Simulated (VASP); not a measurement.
Here is the system:

```xyz
1
Lattice="0.0000 1.9691 1.9691 1.9691 0.0000 1.9691 1.9691 1.9691 0.0000" Properties=species:S:1:pos:R:3 pbc="T T T"
Pd     0.0000     0.0000     0.0000
```

The numbers are results of PBE GGA, VASP's PBE PAW potentials (set 64) (plane waves; VASP 6.6.1), not measurements. Settings: 480 eV cut-off, 14×14×14 Γ-centred mesh, first-order Methfessel-Paxton smearing of 0.10 eV, potentials Pd.

Stress in GPa, positive for a compressed cell; the cube axes lie along x, y and z, and the ions stay on their sites.

```
strain                                      σxx    σyy    σzz
----------------------------------------  -----  -----  -----
none                                       0.54   0.54   0.54
εxx = +0.5 %, εyy = +0.5 %, εzz = +0.5 %  -1.91  -1.91  -1.91
εyy = -2.0 %, εzz = -2.0 %                 7.60   8.54   8.54
εxx = -0.5 %, εyy = -0.5 %                 2.36   2.36   2.16
εyy = -2.0 %                               3.93   4.69   3.93
εxx = +1.5 %, εyy = +1.5 %, εzz = +1.5 %  -6.18  -6.18  -6.18
```

Q: Fit C11 and C12 to these rows, and predict the stress for εyy = +3.0 %.

A: Least squares on Δσ_i = −C11 ε_i − C12 (ε_j + ε_k) over all components shown gives C11 = 198 GPa and C12 = 155 GPa, and so σxx, σyy, σzz = -4.12, -5.39, -4.12 GPa. The run gave -3.69, -4.80, -3.69 GPa; the difference holds the non-linear terms and numerical noise.

Left out are shears, moved atoms, failed runs and, from the fit, strains over 2.5 %.

The compound is Pd in the fcc structure.
